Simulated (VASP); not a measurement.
Level of theory: PBEsol GGA, VASP's PBE PAW potentials (set 64) (plane waves; VASP 6.6.1).

The input files of a VASP run:

File KPOINTS:
```
Automatic mesh
0
Gamma
7 7 7
0 0 0
```

### INCAR
```
SYSTEM = InAs
PREC = Accurate
ENCUT = 480
EDIFF = 1E-6
NELM = 100
ALGO = Normal
LREAL = .FALSE.
LASPH = .TRUE.
ISMEAR = 0
SIGMA = 0.05
GGA = PS
LMAXMIX = 4
LWAVE = .FALSE.
LCHARG = .FALSE.
IBRION = 2
ISIF = 3
NSW = 60
EDIFFG = -0.01
```

### POSCAR
```
InAs
1
    0.0000000000     3.0300000000     3.0300000000
    3.0300000000     0.0000000000     3.0300000000
    3.0300000000     3.0300000000     0.0000000000
In As
1 1
Direct
  0.0000000000   0.0000000000   0.0000000000
  0.7500000000   0.7500000000   0.7500000000
```

POTCAR, in this order: In_d As (PBE.64 set). Program: vasp_std.

What VASP printed:

**OUTCAR**
```
 ion  position               nearest neighbor table
   1  0.000  0.000  0.000-   2 2.62   2 2.62   2 2.62   2 2.62
   2  0.750  0.750  0.750-   1 2.62   1 2.62   1 2.62   1 2.62
  LATTYP: Found a face centered cubic cell.
 ALAT       =     6.0600000000
 Subroutine PRICEL returns:
 Original cell was already a primitive cell.
 Subroutine GETGRP returns: Found 24 space group operations
The static configuration has the point symmetry T_d .
The dynamic configuration has the point symmetry T_d .
 Subroutine INISYM returns: Found 24 space group operations
 Subroutine IBZKPT returns following result:
 Found     20 irreducible k-points:

 Following reciprocal coordinates:
            Coordinates               Weight
  0.000000  0.000000  0.000000      1.000000
  0.142857  0.000000  0.000000      8.000000
  0.285714  0.000000  0.000000      8.000000
  0.428571  0.000000  0.000000      8.000000
  0.142857  0.142857  0.000000      6.000000
  0.285714  0.142857  0.000000     24.000000
  0.428571  0.142857  0.000000     24.000000
 -0.428571  0.142857  0.000000     24.000000
 -0.285714  0.142857  0.000000     24.000000
 -0.142857  0.142857  0.000000     12.000000
  0.285714  0.285714  0.000000      6.000000
  0.428571  0.285714  0.000000     24.000000
 -0.428571  0.285714  0.000000     24.000000
 -0.285714  0.285714  0.000000     12.000000
  0.428571  0.428571  0.000000      6.000000
 -0.428571  0.428571  0.000000     12.000000
  0.428571  0.285714  0.142857     24.000000
 -0.428571  0.285714  0.142857     48.000000
 -0.428571  0.428571  0.142857     24.000000
 -0.285714  0.428571  0.142857     24.000000
   k-points           NKPTS =     20   k-points in BZ     NKDIM =     20   number of bands    NBANDS=     13
   number of dos      NEDOS =    301   number of ions     NIONS =      2
   total plane-waves  NPLWV =  32768
   dimension x,y,z NGX =    32 NGY =   32 NGZ =   32
   dimension x,y,z NGXF=    64 NGYF=   64 NGZF=   64
   ions per type =               1   1
   PREC   = accura    normal or accurate (medium, high low for compatibility)
   ISTART =      0    job   : 0-new  1-cont  2-samecut
   ICHARG =      2    charge: 1-file 2-atom 10-const
   ISPIN  =      1    spin polarized calculation?
   LNONCOLLINEAR =      F non collinear calculations
   LSORBIT =      F    spin-orbit coupling
   INIWAV =      1    electr: 0-lowe 1-rand  2-diag
   ENCUT  =  480.0 eV  35.28 Ry    5.94 a.u.   7.65  7.65  7.65*2*pi/ulx,y,z
   NELM   =    100;   NELMIN=  2; NELMDL= -5     # of ELM steps
   EDIFF  = 0.1E-05   stopping-criterion for ELM
   LREAL  =      F    real-space projection
   NLSPLINE    = F    spline interpolate recip. space projectors
   LMAXMIX     =    4 max onsite mixed and CHGCAR
   VOSKOWN=      0    Vosko Wilk Nusair interpolation
   EDIFFG = -.1E-01   stopping-criterion for IOM
   NSW    =     60    number of steps for IOM
   NBLOCK =      1;   KBLOCK =     60    inner block; outer block
   IBRION =      2    ionic relax: 0-MD 1-quasi-New 2-CG
   NFREE  =      1    steps in history (QN), initial steepest desc. (CG)
   ISIF   =      3    stress and relaxation
   ISYM   =      2    0-nonsym 1-usesym 2-fastsym
   TEIN   =    0.0    initial temperature
   TEBEG  =    0.0;   TEEND  =   0.0 temperature during run
   SMASS  =  -3.00    Nose mass-parameter (am)
   PSTRESS=    0.0 pullay stress
   NELECT =      18.0000    total number of electrons
   EFERMI =   0.00;   METHOD = LEGACY
   ISMEAR =     0;   SIGMA  =   0.05  broadening in eV -4-tet -1-fermi 0-gaus
   IALGO  =     38    algorithm
   LDIAG  =      T    sub-space diagonalisation (order eigenvalues)
   IMIX   =      4    mixing-type and parameters
     AMIX     =   0.40;   BMIX     =  1.00
     AMIX_MAG =   1.60;   BMIX_MAG =  1.00
...
```

### OSZICAR
```
       N       E                     dE             d eps       ncg     rms          rms(c)
DAV:   1     0.108476783472E+03    0.10848E+03   -0.81182E+03   525   0.141E+03
DAV:   2    -0.933423655090E+00   -0.10941E+03   -0.10607E+03   530   0.314E+02
DAV:   3    -0.857418785642E+01   -0.76408E+01   -0.75874E+01   680   0.885E+01
DAV:   4    -0.876735309690E+01   -0.19317E+00   -0.19302E+00   563   0.160E+01
DAV:   5    -0.877713157727E+01   -0.97785E-02   -0.97779E-02   766   0.320E+00    0.443E+00
DAV:   6    -0.851253159645E+01    0.26460E+00   -0.46613E-01   775   0.138E+01    0.243E+00
DAV:   7    -0.848111787659E+01    0.31414E-01   -0.13223E-01   743   0.403E+00    0.676E-01
DAV:   8    -0.847945696751E+01    0.16609E-02   -0.13328E-02   636   0.167E+00    0.215E-01
DAV:   9    -0.847969677003E+01   -0.23980E-03   -0.10467E-03   663   0.406E-01    0.115E-01
DAV:  10    -0.847975480716E+01   -0.58037E-04   -0.13436E-04   791   0.169E-01    0.747E-02
DAV:  11    -0.847977085038E+01   -0.16043E-04   -0.64214E-05   555   0.122E-01    0.559E-02
DAV:  12    -0.847977110364E+01   -0.25325E-06   -0.76525E-06   565   0.240E-02
   1 F= -.84797711E+01 E0= -.84796587E+01  d E =-.847977E+01
       N       E                     dE             d eps       ncg     rms          rms(c)
DAV:   1    -0.856403437272E+01   -0.84264E-01   -0.21460E+00   665   0.326E+01    0.178E+00
DAV:   2    -0.849437171252E+01    0.69663E-01   -0.14537E-01   625   0.933E+00    0.663E-01
DAV:   3    -0.848210445116E+01    0.12267E-01   -0.39928E-02   690   0.449E+00    0.340E-01
DAV:   4    -0.848202516519E+01    0.79286E-04   -0.15953E-03   530   0.437E-01    0.242E-01
DAV:   5    -0.848179842728E+01    0.22674E-03   -0.16572E-04   648   0.131E-01    0.109E-01
DAV:   6    -0.848176662846E+01    0.31799E-04   -0.71829E-05   748   0.972E-02    0.172E-02
DAV:   7    -0.848176710509E+01   -0.47663E-06   -0.80798E-06   649   0.523E-02
   2 F= -.84817671E+01 E0= -.84816547E+01  d E =-.199600E-02
       N       E                     dE             d eps       ncg     rms          rms(c)
DAV:   1    -0.848983052605E+01   -0.80639E-02   -0.19207E-01   665   0.940E+00    0.558E-01
DAV:   2    -0.848331185162E+01    0.65187E-02   -0.14137E-02   625   0.303E+00    0.197E-01
DAV:   3    -0.848224479872E+01    0.10671E-02   -0.33470E-03   690   0.131E+00    0.109E-01
DAV:   4    -0.848223836901E+01    0.64297E-05   -0.13390E-04   535   0.121E-01    0.758E-02
DAV:   5    -0.848222601885E+01    0.12350E-04   -0.16030E-05   643   0.421E-02    0.302E-02
DAV:   6    -0.848222777331E+01   -0.17545E-05   -0.59373E-06   777   0.301E-02    0.592E-03
DAV:   7    -0.848222696375E+01    0.80957E-06   -0.58110E-07   305   0.152E-02
   3 F= -.84822270E+01 E0= -.84821145E+01  d E =-.245586E-02
```

### OUTCAR
```
------------------------ aborting loop because EDIFF is reached ----------------------------------------
  FORCE on cell =-STRESS in cart. coord.  units (eV):
  Direction    XX          YY          ZZ          XY          YZ          ZX
  --------------------------------------------------------------------------------------
  Total       -0.0054624     -0.0054624     -0.0054624     -0.0000000     -0.0000000      0.0000000
  in kB       -0.1548371     -0.1548371     -0.1548371     -0.0000000     -0.0000000      0.0000000
  external PRESSURE =      -0.1548371 kB  Pullay stress =       0.0000000 kB
  volume of cell :       56.52
      direct lattice vectors                 reciprocal lattice vectors
     0.000000000  3.045992203  3.045992203    -0.164150125  0.164150125  0.164150125
     3.045992203  0.000000000  3.045992203     0.164150125 -0.164150125  0.164150125
     3.045992203  3.045992203 -0.000000000     0.164150125  0.164150125 -0.164150125
  FREE ENERGIE OF THE ION-ELECTRON SYSTEM (eV)
  ---------------------------------------------------
  free  energy   TOTEN  =        -8.4822269637 eV

  energy  without entropy=       -8.4820020916  energy(sigma->0) =       -8.48211453

 reached required accuracy - stopping structural energy minimisation
```
(Selected blocks of OUTCAR.)

**CONTCAR**
```
InAs
   1.00000000000000
     0.0000000000000000    3.0459922033640350    3.0459922033640350
     3.0459922033640350    0.0000000000000000    3.0459922033640350
     3.0459922033640350    3.0459922033640350   -0.0000000000000000
  In              As
     1     1
Direct
     0.0000000000000000    0.0000000000000000    0.0000000000000000
     0.7500000000000000    0.7500000000000000    0.7500000000000000
```

The compound is InAs in the zinc blende structure. This run relaxes it. Symmetry was kept, so distortions that lower it aren't found.
